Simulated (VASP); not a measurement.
Input of a VASP 6.6.1 run:

File POSCAR:

```
MgZn3
1.0
    0.0000000000      3.1641765288      3.1641765288
    3.1641765288      0.0000000000      3.1641765288
    3.1641765288      3.1641765288      0.0000000000
Mg Zn
1 3
Direct
    0.0000000000      0.0000000000      0.0000000000
    0.5000000000      0.5000000000      0.5000000000
    0.2500000000      0.2500000000      0.2500000000
    0.7500000000      0.7500000000      0.7500000000
```

The input INCAR.step1:

```
ALGO = Normal
EDIFF = 1E-4
ENCUT = 520
GGA = PE
ISMEAR = 1
LASPH = T
LCHARG = F
LREAL = F
LWAVE = T
NBANDS = 27
NELM = 100
PREC = Accurate
SIGMA = 0.05
```

The input INCAR.step2:

```
ALGO = Normal
EDIFF = 1E-6
ENCUT = 520
ISIF = 2
ISMEAR = 1
ISTART = 1
LASPH = T
LCHARG = F
LMIXTAU = T
LREAL = F
LWAVE = F
METAGGA = R2SCAN
NBANDS = 27
NELM = 100
PREC = Accurate
SIGMA = 0.05
```

Contents of KPOINTS:

```
k-points
0
Gamma
  6 6 6
```

Potentials or basis: VASP PAW PBE potentials, release 64 (Mg, Zn).

Run with:

```console
$ cat potpaw_PBE.64/Mg/POTCAR potpaw_PBE.64/Zn/POTCAR > POTCAR
$ cp INCAR.step1 INCAR
$ mpirun -np 1 vasp_std > vasp.out
$ cp INCAR.step2 INCAR
$ mpirun -np 1 vasp_std > vasp.out
```

**Question.** Estimate the pressure.

**Answer.** -1.2 GPa.

**Question.** Estimate the band gap on the k mesh.

**Answer.** None (metal or under the smearing width).

Caveat: the PAW data sets were made with another functional, which shifts forces and pressure a little.

Time and hardware: the r2SCAN single point behind this (4 atoms in its input) took 90 s (wall time) on one MPI rank of AMD EPYC 9R45 (Zen 5). The host was shared with other jobs, which can slow a run.
